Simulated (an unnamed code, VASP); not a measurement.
**Cross-check of SiSnSb2 (alpha-NaFeO2 type (invented)) between VASP and the unnamed code**

One calculation is typed for both programs; each brings its own data sets. How far apart do they land? The cell is generated by rule, not measured, and may not be a known phase. The cell is taken from a series of runs on this material, whose earlier steps may have relaxed, scaled, displaced or heated it; both programs get it as it stands.

Method: plane waves, with VASP 6.6.1 beside it; LDA, in the unnamed code.

**1. The starting structure**

The structure is trigonal, space group R-3m (No. 166). Conventional cell: a = 4.097 Å, b = 4.097 Å, c = 20.167 Å, α = 90.00°, β = 90.00°, γ = 120.00°. Nearest to Sn lie 6 Sb at 3.01 Å. Si has 6 Sb at 2.80 Å nearest. Nearest to Sb lie 3 Si at 2.80 Å and 3 Sn at 3.01 Å. Farther neighbours are not listed.

Structure file:

```cif
data_structure
_symmetry_space_group_name_H-M 'P 1'
_symmetry_Int_Tables_number 1
_cell_length_a 7.1264
_cell_length_b 7.1264
_cell_length_c 7.1264
_cell_angle_alpha 33.412
_cell_angle_beta 33.412
_cell_angle_gamma 33.412
_cell_volume 97.73
loop_
_atom_site_label
_atom_site_type_symbol
_atom_site_fract_x
_atom_site_fract_y
_atom_site_fract_z
_atom_site_occupancy
Sn1 Sn 0.00000 0.00000 0.00000 1
Si2 Si 0.50000 0.50000 0.50000 1
Sb3 Sb 0.24087 0.24087 0.24087 1
Sb4 Sb 0.75913 0.75913 0.75913 1
```

**2. The unnamed code: relaxation of cell and atoms, LDA**

The unnamed code runs on its default PAW (the set named soft_2) files.

The relaxed volume is the usual yardstick between codes: in a stiff, nearly cubic crystal its relative difference is about their pressure difference at one cell divided by the bulk modulus.

File input.yaml:

```yaml
crystal:
  lattice:
    - [2.0485733634, 1.1827443828, 6.7223624034]
    - [-2.0485733634, 1.1827443828, 6.7223624034]
    - [0.0, -2.3654887656, 6.7223624034]
  atoms:
    - { symbol: Sn, position: [1.0, 0.0, 0.0] }
    - { symbol: Si, position: [0.5, 0.5, 0.5] }
    - { symbol: Sb, position: [0.240869904, 0.240869904, 0.240869904] }
    - { symbol: Sb, position: [0.759130096, 0.759130096, 0.759130096] }
kpoints:
  mp_grid: { grid: [12, 12, 12] }
hamiltonian:
  xc: lda
scf:
  occupations: { method: gaussian, width: 0.1 }
output:
  forces: true
  stress: true
  eigenvalues: true
relax:
  adjacent_minimum: "off"
  f_tol: 0.005
  max_steps: 80
  cell: { stress_tol: 0.05 }
```

Launch:

```console
> dft run input.yaml --threads 2 --pin off --max-ram 5120MiB --backend cpu --events-out ev --progress --plain --runs-dir out
```

Numbers of over 12 decimals in the logs are rounded to 6 here.

What it wrote:

```text
basis.fft_grid_basis auto: the FFT boxes are laid along the combinations [[1, 0, -1], [0, 1, -1], [0, 0, 1]] of the cell's own vectors, 4.097, 4.097 and 7.126 Å long. The dense box has 30×30×48 points. Along the cell's own vectors, as sized, it would have 48×48×48, 2.56 times as many. Of the 12 symmetry operations that the crystal satisfies within crystal.symmetry.tolerance (time reversal apart; of a slab, those that [...]
Engine: dft, aarch64-unknown-linux-gnu
Pseudopotentials: kind: paw
Pseudopotential: Sn, paw, valence charge 14, recommended cutoff 420 eV (normal), Sn.paw
Pseudopotential: Si, paw, valence charge 4, recommended cutoff 420 eV (normal), Si.paw
Pseudopotential: Sb, paw, valence charge 15, recommended cutoff 420 eV (normal), Sb.paw
Functional definition: SPW92
  exchange = slater_x
  correlation = pw_c
Crystal: 4 atoms, lattice volume = 97.727 Å³
Basis set: ecut = 420 eV, 1901 PW (Γ), FFT grids on a1−a3, a2−a3, a3
Bands: 29, of which v1, the nominal top of the filled ones, is band 24 counted from 1 (23 counted from 0)
Symmetry: 12 space group operations
Space group: R-3m (ITA 166), of the structure as read, at distance tolerance 4.6e-5 Å
k-points: 189 of 1728
Non-local potential: Sn, projectors of the file, l = 0: 2, l = 1: 2, l = 2: 2, l = 3: 2
Non-local potential: Si, projectors of the file, l = 0: 2, l = 1: 2, l = 2: 2
Non-local potential: Sb, projectors of the file, l = 0: 2, l = 1: 2, l = 2: 2, l = 3: 2
PAW form: soft (Blöchl's): semilocal exchange-correlation on the pseudo side does not see the compensation charge
PAW frozen core: Sn, regenerated for the run's functional, and the local potential with it (the file was generated under x = pbe(κ = 0.804, μ = 0.219515), c = pbe(β = 0.066725))
PAW frozen core: Si, regenerated for the run's functional, and the local potential with it (the file was generated under x = pbe(κ = 0.804, μ = 0.219515), c = pbe(β = 0.066725))
PAW frozen core: Sb, regenerated for the run's functional, and the local potential with it (the file was generated under x = pbe(κ = 0.804, μ = 0.219515), c = pbe(β = 0.066725))
PAW one-centre angular grid: Sn, 590 points (default); XC on 64 Gauss nodes
PAW one-centre angular grid: Si, 110 points (default); XC on 64 Gauss nodes
PAW one-centre angular grid: Sb, 590 points (default); XC on 64 Gauss nodes
Initial density: superposition of atomic densities (neutral atoms: chi_scale 0, normalization atom), corrected by the library's trained network
Initial wavefunctions: pseudopotential atomic-orbital guess
Functional: x = slater, c = lda
SCF iter   1: F=—  HF=-19159.367379 eV  |F-HF|=—  |Δ(HF+E_count)|=         —  Δρ=6.56e-3  dr2=3.19e-2  ethr=1.77e-3  ⟨swp⟩=6.5  Hψ=26305  notcnv=0
preconditioner: auto → Kerker (q_TF=auto, 2.423 Å⁻¹)  [metal: Δε(μ)=0.002 eV  Ē_g=7.830 eV  σ=0.100 eV  W_gap=0.01  n_scr=28 (ndim 8)  ℏωp=15.9 eV  f_vac=0.000  D(μ)=2.16/eV (n_scr^D=16)]
SCF iter   2: F=—  HF=-19159.358096 eV  |F-HF|=—  |Δ(HF+E_count)|=   9.28e-3  Δρ=3.52e-3  dr2=1.04e-2  ethr=6.64e-5  ⟨swp⟩=1.4  Hψ=8000  notcnv=0
SCF iter   3: F=—  HF=-19159.355212 eV  |F-HF|=—  |Δ(HF+E_count)|=   2.88e-3  Δρ=4.82e-4  dr2=5.57e-4  ethr=2.16e-5  ⟨swp⟩=2.9  Hψ=9998  notcnv=0
SCF iter   4: F=—  HF=-19159.355077 eV  |F-HF|=—  |Δ(HF+E_count)|=   1.35e-4  Δρ=1.82e-4  dr2=6.39e-5  ethr=1.16e-6  ⟨swp⟩=2.0  Hψ=9921  notcnv=0
SCF iter   5: F=—  HF=-19159.355049 eV  |F-HF|=—  |Δ(HF+E_count)|=   2.76e-5  Δρ=5.46e-5  dr2=7.72e-6  ethr=1.33e-7  ⟨swp⟩=2.0  Hψ=9924  notcnv=0
SCF iter   6: F=—  HF=-19159.355048 eV  |F-HF|=—  |Δ(HF+E_count)|=   1.45e-6  Δρ=1.58e-5  dr2=6.11e-7  ethr=1.61e-8  ⟨swp⟩=2.0  Hψ=6271  notcnv=0
SCF iter   7: F=-19159.355048 eV  HF=-19159.355048 eV  |F-HF|=4.10e-8  |Δ(HF+E_count)|=   5.97e-8  Δρ=6.85e-6  dr2=5.44e-8  ethr=2.08e-10  ⟨swp⟩=8.5  Hψ=27888  notcnv=0
SCF 1 converged in 7 iterations: F = -19159.355048 eV  dr2 = 5.44e-8
  greatest PAW one-centre occupation: 0.998 electrons in one spin orbital (limit 2), on the Sb atom at site 3 (counted from 0), in its partial waves of l = 2
relax step   1: F+E_penalty+E_count = -19159.35504781 eV  Δ(F+E_penalty+E_count) = +0.000e0 eV  max|allowed force component| = 3.801e-2 eV/Å  Δτ_max = 0.0000 Å  P = -0.178 GPa  Ω = 97.727 Å³  (7 SCF iters, dr2 threshold 1.00e-7 eV, accepted)
[...]
relax step   2: F+E_penalty+E_count = -19159.36215948 eV  Δ(F+E_penalty+E_count) = -7.112e-3 eV  max|allowed force component| = 5.439e-3 eV/Å  Δτ_max = 0.0061 Å  P = +0.127 GPa  Ω = 97.293 Å³  energy of the carried Pulay correction = +1.045e-4 eV  (4 SCF iters, dr2 threshold 4.00e-7 eV, accepted)
[...]
relax step   3: F+E_penalty+E_count = -19159.36218760 eV  Δ(F+E_penalty+E_count) = -2.812e-5 eV  max|allowed force component| = 1.020e-2 eV/Å  Δτ_max = 0.0028 Å  P = -0.140 GPa  Ω = 97.656 Å³  energy of the carried Pulay correction = +1.707e-5 eV  (4 SCF iters, dr2 threshold 1.56e-7 eV, accepted)
[...]
relax step   4: F+E_penalty+E_count = -19159.36235118 eV  Δ(F+E_penalty+E_count) = -1.636e-4 eV  max|allowed force component| = 1.484e-3 eV/Å  Δτ_max = 0.0018 Å  P = +0.002 GPa  Ω = 97.458 Å³  energy of the carried Pulay correction = +6.476e-5 eV  (4 SCF iters, dr2 threshold 7.88e-8 eV, accepted)
[...]
relax step   5: F+E_penalty+E_count = -19159.36230507 eV  Δ(F+E_penalty+E_count) = +4.611e-5 eV  max|allowed force component| = 1.477e-3 eV/Å  Δτ_max = 0.0000 Å  P = +0.002 GPa  Ω = 97.458 Å³  stress off target by 3.36e-3 GPa  SCF on the basis re-selected at this cell (its energy is not comparable with the rows above)  (6 SCF iters)
basis re-selected at this cell: Δ(F+E_penalty+E_count) = +4.611e-5 eV, ΔP = +0.000 GPa vs the last step (what re-selecting the basis moved, of the pressure what is left beyond the Pulay correction that the steps carried, after the strain that the cell walked since its last selection, with what the two solves' SCF thresholds leave and, on support functions, any second-order correction that the steps lacked; it is no measure of the basis error at this ecutwfc). The dense FFT grid was sized anew with the basis: this SCF ran on 30×30×50 points, the steps before it on 30×30×48, so part of this shift can come from that change (see relax.cell in the input reference). [rest of the remark cut]
SCF converged after 6 iterations
Free energy (F): -19159.362305 eV
Harris-Foulkes:  -19159.362305 eV  (|F-HF|=3.64e-12)
Internal energy: -19159.351749 eV  (E = F + TS)
E sigma→0 (E₀):  -19159.357027 eV
Entropy (-TS):   -0.010556 eV (-2.639 meV/atom)
Fermi energy:    10.487471 eV
--- Per-component energies (eV) ---
  E_band       = -379.443007
  E_kinetic    = 647.131425
  E_local      = -4080.103645  (includes V_loc(G=0)·N_el)
  E_nonlocal   = 732.474503
  E_hartree    = 2006.692460
  E_xc         = -711.510338
  E_vxc        = -342.883662  (∫ρ·V_xc dr)
  E_paw        = -13334.400694  (= ΣΔE_a)
  E_vpaw       = -1349.446567  (= ΣTr[D̂ρ^β])
  E_aug_tail   = 0.000002  (compensation charges beyond the density's cutoff)
  E_ewald      = -4421.262338
  E_core_change = 1.626876  (= ΣΔE_core)
  E_smearing   = -0.010556  (= −TS)
  E_closure    = -0.000000  (closes the sum)
  Σ components = -19159.362305   (vs F -19159.362305, Δ=0.00e0)
--- Forces (eV/Å), atoms counted from 1 ---
  atom   1  Sn    -0.00000000     0.00000000     0.00000000
  atom   2  Si     0.00000000     0.00000000    -0.00000000
  atom   3  Sb    -0.00000000    -0.00000000    -0.00147740
  atom   4  Sb     0.00000000     0.00000000     0.00147740
  max |Σ_I F_I| component: 1.45e-18 eV/Å
--- Stress (GPa, compression-positive) ---
        0.003357       0.000000      -0.000000
        0.000000       0.003357      -0.000000
       -0.000000      -0.000000       0.000686
  P = ⅓ Tr σ = 0.0025 GPa (0.025 kbar)
--- Band table (eV; the first three rows and the last of 189) ---
  k-point 0: bands = [... 20 lower, 9.5713, 9.5713, 10.3222, 10.3222, 11.5891, 11.5891, 12.2267, 12.2923, ... 1 higher]
  k-point 1: bands = [... 20 lower, 9.3077, 9.5163, 10.1573, 10.4202, 11.0554, 11.9668, 12.8601, 13.4902, ... 1 higher]
  k-point 2: bands = [... 20 lower, 8.8121, 9.2800, 9.7844, 10.2322, 11.6556, 12.7469, 12.7500, 13.7599, ... 1 higher]
  k-point 188: bands = [... 20 lower, 9.5806, 9.9990, 9.9990, 11.0905, 12.0254, 13.1780, 13.1780, 13.1929, ... 1 higher]
--- Relaxed structure (4 steps of the walk, 4 accepted, 1 SCFs on fresh bases) ---
  F+E_penalty+E_count = -19159.36230507 eV   max|allowed force component| = 1.477e-3 eV/Å   (the final SCF, on the basis selected at the relaxed cell)
  cell:  # Å, volume = 97.4581 Å³
    - [2.026851, 1.170203, 6.848317]
    - [-2.026851, 1.170203, 6.848317]
    - [0, -2.340405, 6.848317]
  atoms:
    - { symbol: Sn, position: [1.0, 5.551115123125783e-17, 0.0] }
    - { symbol: Si, position: [0.500000, 0.500000, 0.500000] }
    - { symbol: Sb, position: [0.240518, 0.240518, 0.240518] }
    - { symbol: Sb, position: [0.759482, 0.759482, 0.759482] }
```

Elapsed: 58 s, on 2 threads of Arm Neoverse V2, shared host; peak memory 0.68 GiB.

Reading the cycles: dr2 is the Hartree energy of the density residual (eV), the measure of convergence; HF is the Harris–Foulkes estimate of the energy, which meets the free energy F at convergence.

(Part 1 of 2 ends here.)

[Lines on the potential files, build, host, timing and source positions are cut from VASP's logs without a mark.]

[Logs are printed without paths, hosts, clocks, repeated set-up lines and the standing remarks that a program may print on its own settings, such as how far it seeks lower states.]

[Hosts, paths, dates, database ids (printed as entryN), source tags and the programs' standing remarks are cut or masked in the printed files.]

[VASP runs that did not converge can be left out without a line of their own.]
